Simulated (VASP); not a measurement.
OSZICAR of a VASP run on MoSe2 (2H layered):

### OSZICAR
```
       N       E                     dE             d eps       ncg     rms          rms(c)
DAV:   1     0.447185941454E+03    0.44719E+03   -0.29032E+04  1400   0.156E+03
DAV:   2    -0.615659149325E+01   -0.45334E+03   -0.44367E+03  1550   0.377E+02
DAV:   3    -0.307844402365E+02   -0.24628E+02   -0.24442E+02  1559   0.753E+01
DAV:   4    -0.313798955335E+02   -0.59546E+00   -0.59320E+00  1563   0.110E+01
DAV:   5    -0.313934033881E+02   -0.13508E-01   -0.13503E-01  1613   0.149E+00    0.244E+01
DAV:   6    -0.301759281365E+02    0.12175E+01   -0.18390E+01  1366   0.213E+01    0.747E+00
DAV:   7    -0.297249391227E+02    0.45099E+00   -0.11948E+01  1422   0.154E+01    0.673E+00
DAV:   8    -0.293418908370E+02    0.38305E+00   -0.16581E+00  1544   0.641E+00    0.173E+00
DAV:   9    -0.293451097534E+02   -0.32189E-02   -0.16761E-01  1655   0.193E+00    0.934E-01
DAV:  10    -0.293398496206E+02    0.52601E-02   -0.33887E-02  1572   0.101E+00    0.132E-01
DAV:  11    -0.293400477567E+02   -0.19814E-03   -0.11364E-03  1501   0.184E-01    0.538E-02
DAV:  12    -0.293400170241E+02    0.30733E-04   -0.18285E-04  1618   0.777E-02    0.143E-02
DAV:  13    -0.293400200779E+02   -0.30538E-05   -0.41705E-05  1528   0.362E-02    0.113E-02
DAV:  14    -0.293400193977E+02    0.68018E-06   -0.60157E-06  1583   0.136E-02    0.128E-03
DAV:  15    -0.293400194141E+02   -0.16394E-07   -0.25959E-07  1278   0.234E-03
   1 F= -.29340019E+02 E0= -.29340019E+02  d E =-.293400E+02
       N       E                     dE             d eps       ncg     rms          rms(c)
DAV:   1    -0.293400432767E+02   -0.23879E-04   -0.15932E-03  1310   0.225E-01    0.332E-02
DAV:   2    -0.293400393357E+02    0.39410E-05   -0.11021E-04  1487   0.463E-02    0.149E-02
DAV:   3    -0.293400375845E+02    0.17512E-05   -0.27375E-05  1532   0.263E-02    0.134E-02
DAV:   4    -0.293400362210E+02    0.13635E-05   -0.51418E-06  1615   0.109E-02    0.616E-03
DAV:   5    -0.293400362736E+02   -0.52592E-07   -0.76701E-07  1439   0.402E-03
   2 F= -.29340036E+02 E0= -.29340036E+02  d E =-.168595E-04
```

**Question.** Which electronic solver shows in the log?

**Answer.** It is blocked Davidson (ALGO = Normal, or the opening steps of other solvers). The INCAR had ALGO = Normal.

**Question.** Can the final energy be trusted as converged?

**Answer.** Self-consistency was reached. It stopped with EDIFF = 1E-7, NELM = 100, NSW = 30 and EDIFFG = -0.01 after 2 ionic steps (rev-vdW-DF2, plane waves, VASP's PBE PAW potentials (set 64)).

The compound is MoSe2 in the 2H layered structure. This run relaxes the atoms and the cell's shape at fixed volume (ISIF = 4). Symmetry was kept, so distortions that lower it aren't found.
